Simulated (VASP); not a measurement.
# Driving VASP from ASE on SbPd, part 2 of 3

Do ASE scripts that read SbPd from different structure formats give one answer, and do several routes find one equilibrium volume? All runs use PBEsol. Left out of this account: 1 further run (self-consistent run: a reference on another mesh). The start is a cell from a database of measured crystal structures.

VASP 6.6.1; PBEsol; plane waves and PAW (Sb, Pd).

So far. Step 2 (Self-consistent run (PBEsol, through ASE)): The pressure is 0.03 GPa and the largest force 0.000 eV/Å. Step 3 (A single point (PBEsol, through ASE)): The energy lies +5.08 meV an atom from the first script, on another mesh.

## (4) Full relaxation (PBEsol, through ASE)

Properties are meant for the cell that this level of theory prefers, so cell and atoms are relaxed first (ISIF = 3) until forces and stress are small; EDIFFG sets the threshold.

run.py

```python
import numpy as np
from ase.calculators.vasp import Vasp
from ase import Atoms

atoms = Atoms(['Sb', 'Sb', 'Pd', 'Pd'],
              cell=[[4.0753, 0.0, 0.0], [-2.03765, 3.52931333, 0.0], [0.0, 0.0, 5.591]],
              scaled_positions=[[0.33333333, 0.66666667, 0.25], [0.66666667, 0.33333333, 0.75], [0.0, 0.0, 0.0], [0.0, 0.0, 0.5]],
              pbc=True)

calc = Vasp(
    xc='pbesol',
    pp='PBE',
    prec='Accurate',
    encut=400,
    ediff=1e-06,
    nelm=100,
    ismear=-1,
    sigma=0.05,
    lreal=False,
    algo='Normal',
    nbands=21,
    lasph=True,
    lorbit=11,
    lwave=False,
    lcharg=False,
    kpar=4,
    ibrion=2,
    nsw=60,
    isif=3,
    ediffg=-0.01,
    pp_version='64',
    setups={'Sb': '', 'Pd': ''},
    kpts=(9, 9, 6),
    gamma=True,
    txt='vasp.out',
)
atoms.calc = calc

print("energy (eV):", round(atoms.get_potential_energy(), 6))
print("Fermi level (eV):", round(calc.get_fermi_level(), 4))
print("forces (eV/A):")
print(np.round(atoms.get_forces(), 4))
print("stress (GPa, Voigt, tension positive):", np.round(atoms.get_stress() * 160.21766, 3))
print("cell (A, degrees):", np.round(atoms.cell.cellpar(), 4))
print("volume (A^3):", round(atoms.get_volume(), 4))
print("positions:")
print(np.round(atoms.get_scaled_positions(), 5))
```

Potentials, in the order of the species: Sb and Pd (PBE family, release 64).

Launch:

```bash
> export ASE_VASP_COMMAND="mpirun -np 4 vasp_std"
> python run.py
```

The program printed:

```text
energy (eV): -22.901918
Fermi level (eV): 9.4551
forces (eV/A):
[[ 0.  0.  0.]
 [-0. -0.  0.]
 [ 0.  0.  0.]
 [ 0.  0.  0.]]
stress (GPa, Voigt, tension positive): [ 0.005  0.005  0.    -0.    -0.     0.   ]
cell (A, degrees): [  4.0856   4.0856   5.5645  90.      90.     120.    ]
volume (A^3): 80.4372
positions:
[[0.33333 0.66667 0.25   ]
 [0.66667 0.33333 0.75   ]
 [0.      0.      0.     ]
 [0.      0.      0.5    ]]
```

Wall time 64 s (4 MPI ranks of Intel Xeon Platinum 8488C (Sapphire Rapids), shared host); peak memory 0.81 GiB.

ASE turned this into the INCAR:

```
ENCUT = 400.000000
SIGMA = 0.050000
EDIFF = 1.00e-06
EDIFFG = -1.00e-02
ALGO = Normal
GGA = PS
PREC = Accurate
IBRION = 2
ISIF = 3
ISMEAR = -1
KPAR = 4
LORBIT = 11
NBANDS = 21
NELM = 100
NSW = 60
LASPH = .TRUE.
LCHARG = .FALSE.
LWAVE = .FALSE.
LREAL = .FALSE.
```

ASE turned this into the KPOINTS:

```
KPOINTS created by Atomic Simulation Environment
0
Gamma
9 9 6
0 0 0
```

vasp.out:

```text
[... set-up lines as in an earlier step ...]
 entering main loop
       N       E                     dE             d eps       ncg     rms          rms(c)
DAV:   1     0.146410436151E+03    0.14641E+03   -0.10846E+04  2024   0.100E+03
DAV:   2    -0.172814939597E+02   -0.16369E+03   -0.15521E+03  2285   0.233E+02
DAV:   3    -0.233092986732E+02   -0.60278E+01   -0.58883E+01  2332   0.476E+01
DAV:   4    -0.233885147321E+02   -0.79216E-01   -0.79165E-01  2236   0.578E+00
DAV:   5    -0.233900341374E+02   -0.15194E-02   -0.15193E-02  2420   0.864E-01    0.104E+01
DAV:   6    -0.230469622439E+02    0.34307E+00   -0.17460E+00  2166   0.124E+01    0.496E+00
DAV:   7    -0.229444960023E+02    0.10247E+00   -0.34379E-01  2111   0.586E+00    0.321E+00
DAV:   8    -0.229104022825E+02    0.34094E-01   -0.10995E-01  2216   0.266E+00    0.280E-01
DAV:   9    -0.229096988057E+02    0.70348E-03   -0.27748E-03  2221   0.365E-01    0.212E-01
DAV:  10    -0.229094718380E+02    0.22697E-03   -0.10071E-03  2176   0.205E-01    0.287E-02
DAV:  11    -0.229094621171E+02    0.97209E-05   -0.76313E-05  2382   0.783E-02    0.178E-02
DAV:  12    -0.229094635210E+02   -0.14039E-05   -0.56505E-06  2171   0.176E-02    0.108E-02
DAV:  13    -0.229094626318E+02    0.88917E-06   -0.49996E-07  1313   0.491E-03
   1 F= -.22909463E+02 E0= -.22901329E+02  d E =-.229095E+02
 curvature:   0.00 expect dE= 0.000E+00 dE for cont linesearch  0.000E+00
 trial: gam= 0.00000 g(F)=  0.696E-44 g(S)=  0.884E-03 ort = 0.000E+00 (trialstep = 0.100E+01)
 search vector abs. value=  0.884E-03
 bond charge predicted
       N       E                     dE             d eps       ncg     rms          rms(c)
DAV:   1    -0.229117311940E+02   -0.22677E-02   -0.78453E-02  2166   0.192E+00    0.223E-01
DAV:   2    -0.229104803906E+02    0.12508E-02   -0.32580E-03  2224   0.544E-01    0.117E-01
DAV:   3    -0.229101839638E+02    0.29643E-03   -0.61861E-04  2201   0.238E-01    0.546E-02
DAV:   4    -0.229100841039E+02    0.99860E-04   -0.22873E-04  2259   0.106E-01    0.193E-02
DAV:   5    -0.229100849147E+02   -0.81075E-06   -0.13961E-05  2186   0.296E-02    0.108E-02
DAV:   6    -0.229100848946E+02    0.20143E-07   -0.73312E-07  1158   0.575E-03
   2 F= -.22910085E+02 E0= -.22901848E+02  d E =-.622263E-03
[...]
3 F= -.22910211E+02 E0= -.22901864E+02  d E =-.747894E-03
[...]
4 F= -.22910223E+02 E0= -.22901900E+02  d E =-.760623E-03
[...]
5 F= -.22910202E+02 E0= -.22901865E+02  d E =0.210667E-04
 trial-energy change:    0.000021  1 .order    0.000015   -0.000098    0.000127
 step:   0.4549(harm=  0.5018)  dis= 0.00000  next Energy=   -22.910242 (dE=-0.190E-04)
 bond charge predicted
       N       E                     dE             d eps       ncg     rms          rms(c)
DAV:   1    -0.229107196625E+02   -0.51838E-03   -0.75910E-03  2061   0.777E-01    0.151E-01
DAV:   2    -0.229103528430E+02    0.36682E-03   -0.27036E-03  2081   0.517E-01    0.666E-02
DAV:   3    -0.229102582492E+02    0.94594E-04   -0.26000E-04  2076   0.165E-01    0.232E-02
DAV:   4    -0.229102460909E+02    0.12158E-04   -0.45983E-05  2159   0.322E-02    0.594E-03
DAV:   5    -0.229102454224E+02    0.66850E-06   -0.27112E-06  1713   0.151E-02
   6 F= -.22910245E+02 E0= -.22901918E+02  d E =-.221677E-04
 curvature:  -0.28 expect dE=-0.471E-07 dE for cont linesearch -0.135E-07
 trial: gam=-0.03295 g(F)=  0.386E-44 g(S)=  0.170E-06 ort = 0.214E-05 (trialstep = 0.101E+01)
 search vector abs. value=  0.131E-06
 reached required accuracy - stopping structural energy minimisation
```

OUTCAR, selected parts (step 4):

```text
 Found     48 irreducible k-points:

   NELECT =      30.0000    total number of electrons

 E-fermi :   9.4551

 k-point     1 :       0.0000    0.0000    0.0000
  band No.  band energies     occupation
    ...
      9       6.0782      2.00000
     10       6.0782      2.00000
     11       7.1369      2.00000
     12       7.1369      2.00000
     13       9.4256      1.28736
     14      10.0308      0.00002
     15      10.0308      0.00002
     16      12.1656      0.00000
     17      12.5173      0.00000
     18      12.6367      0.00000
    ...

 k-point     2 :       0.1111   -0.0000    0.0000
  band No.  band energies     occupation
    ...
     10       6.1212      2.00000
     11       7.1171      2.00000
     12       7.1380      2.00000
     13       9.1420      1.99619
     14       9.3548      1.76281
     15       9.7010      0.01454
     16      11.5444      0.00000
     17      12.2309      0.00000
     18      12.6823      0.00000
     19      13.6844      0.00000
    ...

  Total       -0.0026547     -0.0026547     -0.0000673      0.0000000      0.0000000      0.0000000
  in kB       -0.0528766     -0.0528766     -0.0013411      0.0000000      0.0000000      0.0000000
  external PRESSURE =      -0.0356981 kB  Pullay stress =       0.0000000 kB

  energy-cutoff  :      400.00
  volume of cell :       80.44
      direct lattice vectors                 reciprocal lattice vectors
     4.085561373 -0.000000000  0.000000000     0.244764405  0.141314795 -0.000000000
    -2.042780687  3.538199940 -0.000000000     0.000000000  0.282629590 -0.000000000
     0.000000000  0.000000000  5.564457269    -0.000000000  0.000000000  0.179712046

 POSITION                                       TOTAL-FORCE (eV/Angst)
 -----------------------------------------------------------------------------------
     -0.00000      2.35880      1.39111         0.000000      0.000000      0.000000
      2.04278      1.17940      4.17334        -0.000000     -0.000000      0.000000
      0.00000     -0.00000      0.00000         0.000000      0.000000      0.000000
      0.00000     -0.00000      2.78223         0.000000      0.000000      0.000000
 -----------------------------------------------------------------------------------
    total drift:                               -0.000002      0.000001      0.000000

  FREE ENERGIE OF THE ION-ELECTRON SYSTEM (eV)
  ---------------------------------------------------
  free  energy   TOTEN  =       -22.9102454224 eV

  energy  without entropy=      -22.8935896713  energy(sigma->0) =      -22.90191755

 reached required accuracy - stopping structural energy minimisation

 total charge
# of ion       s       p       d       tot
------------------------------------------
    1        1.155   1.166   0.062   2.383
    2        1.155   1.166   0.062   2.383
    3        0.480   0.530   8.608   9.618
    4        0.480   0.530   8.608   9.618
--------------------------------------------------
tot          3.269   3.393  17.341  24.003

[... 6 parts as in an earlier step ...]

[... 7 further parts left out ...]
```

CONTCAR:

```
Sb Pd
   1.00000000000000
     4.0855613732632010   -0.0000000000000000    0.0000000000000000
    -2.0427806866316005    3.5381999399384236   -0.0000000000000000
     0.0000000000000000    0.0000000000000000    5.5644572685720082
  Sb              Pd
     2     2
Direct
     0.3333333300000021    0.6666666699999979    0.2500000000000000
     0.6666666699999979    0.3333333300000021    0.7500000000000000
     0.0000000000000000    0.0000000000000000    0.0000000000000000
     0.0000000000000000    0.0000000000000000    0.5000000000000000
```

The run keeps the 24 symmetry operations of its start, so it cannot find a distortion of lower symmetry.

The steps of the relaxation:

```tsv
step	energy less that of the first step (eV)	largest force (eV/Å)	pressure (GPa)	volume (Å³)
1	0.0000	0.0000	0.03	80.42
2	-0.0006	0.0000	-0.05	80.46
3	-0.0007	0.0000	-0.11	80.51
4	-0.0008	0.0000	-0.10	80.50
5	-0.0007	0.0000	0.12	80.34
6	-0.0008	0.0000	0.00	80.44
```

```tsv
conventional cell, symmetrised	before	after	change
a (Å)	4.075	4.086	+0.3 %
b (Å)	4.075	4.086	+0.3 %
c (Å)	5.591	5.564	-0.5 %
volume (Å³/atom)	20.10	20.11	+0.0 %
```

The relaxed structure:

```
Sb Pd
1.0
     4.08556    0.00000    0.00000
    -2.04278    3.53820    0.00000
     0.00000    0.00000    5.56446
Sb Pd
2 2
Direct
  0.33333 0.66667 0.25000
  0.66667 0.33333 0.75000
  0.00000 0.00000 0.00000
  0.00000 0.00000 0.50000
```

This step gave:

```
irreducible k points            : 48
free energy (TOTEN)             : -22.91 eV
energy at zero smearing         : -22.90 eV
Fermi energy                    : 9.455 eV
pressure                        : -0.003570 GPa
SCF cycles over all ionic steps : 41
```

It ends with forces that vanish by symmetry and a pressure of 0.00 GPa.

## (5) Energy against volume, from ASE (PBEsol)

An ASE loop scales the volume and fits the energies, which gives the bulk modulus from energies alone.

run.py

```python
import numpy as np
from ase.calculators.vasp import Vasp
from ase.io import read
from ase.eos import EquationOfState
from ase.units import GPa

atoms = read('SbPd.cif')

calc = Vasp(
    xc='pbesol',
    pp='PBE',
    prec='Accurate',
    encut=400,
    ediff=1e-06,
    nelm=100,
    ismear=-1,
    sigma=0.05,
    lreal=False,
    algo='Normal',
    nbands=21,
    lasph=True,
    lorbit=11,
    lwave=False,
    lcharg=False,
    kpar=4,
    isif=2,
    pp_version='64',
    setups={'Sb': '', 'Pd': ''},
    kpts=(9, 9, 6),
    gamma=True,
    txt='vasp.out',
)
atoms.calc = calc

cell, volumes, energies = atoms.get_cell(), [], []
for x in [0.94, 0.96, 0.98, 1.0, 1.02, 1.04, 1.06]:
    atoms.set_cell(cell * x ** (1 / 3), scale_atoms=True)
    volumes.append(atoms.get_volume())
    energies.append(atoms.get_potential_energy())
    print(f"{x:.2f}  V = {volumes[-1]:.4f} A^3  E = {energies[-1]:.6f} eV")
v0, e0, b0 = EquationOfState(volumes, energies, eos="birchmurnaghan").fit()
print(f"V0 = {v0:.4f} A^3  E0 = {e0:.6f} eV  B0 = {b0 / GPa:.2f} GPa")
```

SbPd.cif

```cif
data_SbPd
_cell_length_a 4.07530000
_cell_length_b 4.07530000
_cell_length_c 5.59100000
_cell_angle_alpha 90.00000000
_cell_angle_beta 90.00000000
_cell_angle_gamma 120.00000000
_space_group_name_H-M_alt 'P1'
_space_group_name_Hall 'P 1'
_space_group_IT_number 1
loop_
_space_group_symop_operation_xyz
'x,y,z'
loop_
_atom_site_label
_atom_site_type_symbol
_atom_site_symmetry_multiplicity
_atom_site_Wyckoff_symbol
_atom_site_fract_x
_atom_site_fract_y
_atom_site_fract_z
_atom_site_occupancy
Sb1 Sb 1 a 0.3333333333 0.6666666667 0.2500000000 1
Sb2 Sb 1 a 0.6666666667 0.3333333333 0.7500000000 1
Pd1 Pd 1 a 0.0000000000 0.0000000000 0.0000000000 1
Pd2 Pd 1 a 0.0000000000 0.0000000000 0.5000000000 1
```

The program printed:

```text
0.94  V = 75.5905 A^3  E = -22.768797 eV
0.96  V = 77.1988 A^3  E = -22.843353 eV
0.98  V = 78.8071 A^3  E = -22.886408 eV
1.00  V = 80.4154 A^3  E = -22.901329 eV
1.02  V = 82.0237 A^3  E = -22.891443 eV
1.04  V = 83.6320 A^3  E = -22.859413 eV
1.06  V = 85.2403 A^3  E = -22.807760 eV
V0 = 80.5478 A^3  E0 = -22.901436 eV  B0 = 122.83 GPa
```

Wall time 2.3 min (4 MPI ranks); peak memory 0.81 GiB.

ASE turned this into the INCAR:

```
ENCUT = 400.000000
SIGMA = 0.050000
EDIFF = 1.00e-06
ALGO = Normal
GGA = PS
PREC = Accurate
ISIF = 2
ISMEAR = -1
KPAR = 4
LORBIT = 11
NBANDS = 21
NELM = 100
LASPH = .TRUE.
LCHARG = .FALSE.
LWAVE = .FALSE.
LREAL = .FALSE.
```

ASE turned this into the KPOINTS:

```
KPOINTS created by Atomic Simulation Environment
0
Gamma
9 9 6
0 0 0
```

VASP's own log, vasp.out (the last of its runs):

```text
[banner, memory and clock lines left out]
running    4 mpi-ranks, on    1 nodes
 distrk:  each k-point on    1 cores,    4 groups
 distr:  one band on    1 cores,    1 groups

 POSCAR found type information on POSCAR SbPd
 POSCAR found :  2 types and       4 ions
 [... a notice as in an earlier step ...]

 LDA part: xc-table for (Slater+PW92), standard interpolation
 POSCAR, INCAR and KPOINTS ok, starting setup
 FFT: planning ... GRIDC
 FFT: planning ... GRID_SOFT
 FFT: planning ... GRID
 WAVECAR not read
 WARNING: random wavefunctions but no delay for mixing, default for NELMDL
 entering main loop
       N       E                     dE             d eps       ncg     rms          rms(c)
DAV:   1     0.139463167008E+03    0.13946E+03   -0.10665E+04  2024   0.999E+02
DAV:   2    -0.175399432795E+02   -0.15700E+03   -0.14845E+03  2280   0.224E+02
DAV:   3    -0.231846022639E+02   -0.56447E+01   -0.55151E+01  2391   0.460E+01
DAV:   4    -0.232528999885E+02   -0.68298E-01   -0.68255E-01  2226   0.546E+00
DAV:   5    -0.232542965792E+02   -0.13966E-02   -0.13965E-02  2376   0.823E-01    0.894E+00
DAV:   6    -0.229481394570E+02    0.30616E+00   -0.16143E+00  2156   0.117E+01    0.424E+00
DAV:   7    -0.228490352793E+02    0.99104E-01   -0.32638E-01  2101   0.563E+00    0.285E+00
DAV:   8    -0.228172751322E+02    0.31760E-01   -0.11930E-01  2191   0.266E+00    0.318E-01
DAV:   9    -0.228165453074E+02    0.72982E-03   -0.25740E-03  2231   0.342E-01    0.251E-01
DAV:  10    -0.228162561629E+02    0.28914E-03   -0.11199E-03  2136   0.213E-01    0.306E-02
DAV:  11    -0.228162415517E+02    0.14611E-04   -0.10592E-04  2357   0.908E-02    0.184E-02
DAV:  12    -0.228162436194E+02   -0.20677E-05   -0.86600E-06  2211   0.227E-02    0.124E-02
DAV:  13    -0.228162428702E+02    0.74927E-06   -0.95275E-07  1358   0.858E-03
   1 F= -.22816243E+02 E0= -.22807760E+02  d E =-.169652E-01
```

OUTCAR, selected parts (step 5):

```text
   ENCUT  =  400.0 eV  29.40 Ry    5.42 a.u.   6.78  6.78  9.30*2*pi/ulx,y,z

   NELECT =      30.0000    total number of electrons

 E-fermi :   8.5741

 k-point     1 :       0.0000    0.0000    0.0000
  band No.  band energies     occupation
    ...
      9       5.4686      2.00000
     10       5.4686      2.00000
     11       6.4208      2.00000
     12       6.4208      2.00000
     13       8.4917      1.67728
     14       9.1731      0.00001
     15       9.1731      0.00001
     16      11.1098      0.00000
     17      11.5881      0.00000
     18      11.5881      0.00000
    ...

  Total       -3.1745270     -3.1745270     -3.5298735     -0.0000000      0.0000000     -0.0000000
  in kB      -59.6684075    -59.6684075    -66.3475010     -0.0000000      0.0000000     -0.0000000
  external PRESSURE =     -61.8947720 kB  Pullay stress =       0.0000000 kB

 POSITION                                       TOTAL-FORCE (eV/Angst)
 -----------------------------------------------------------------------------------
     -0.00000      2.39902      1.42516        -0.000000      0.000000      0.000000
      2.07761      1.19951      4.27549         0.000000     -0.000000      0.000000
      0.00000      0.00000      0.00000        -0.000000      0.000000      0.000000
      0.00000      0.00000      2.85033         0.000000      0.000000      0.000000
 -----------------------------------------------------------------------------------
    total drift:                               -0.000000      0.000000     -0.000000

  FREE ENERGIE OF THE ION-ELECTRON SYSTEM (eV)
  ---------------------------------------------------
  free  energy   TOTEN  =       -22.8162428702 eV

  energy  without entropy=      -22.7992776847  energy(sigma->0) =      -22.80776028

[... 3 parts as in an earlier step ...]

[... 13 further parts left out ...]
```

This step gave:

- bulk modulus: 122.8 GPa
- equilibrium volume of the fit: 20.14 Å³/atom

The fitted volume lies +0.14 % from the relaxed one.

(Continued in part 3 of 3.)

[Lines on the potential files, build, host, timing and source positions are cut from VASP's logs without a mark.]

[Logs are printed without paths, hosts, clocks, repeated set-up lines and the standing remarks that a program may print on its own settings, such as how far it seeks lower states.]

[Hosts, paths, dates, database ids (printed as entryN), source tags and the programs' standing remarks are cut or masked in the printed files.]

[A measured line is paired with the nearest computed mode of its activity, which favours agreement.]

[In band tables of VASP the shares of atoms and orbitals are scaled to a sum of 1 inside the atoms' spheres.]
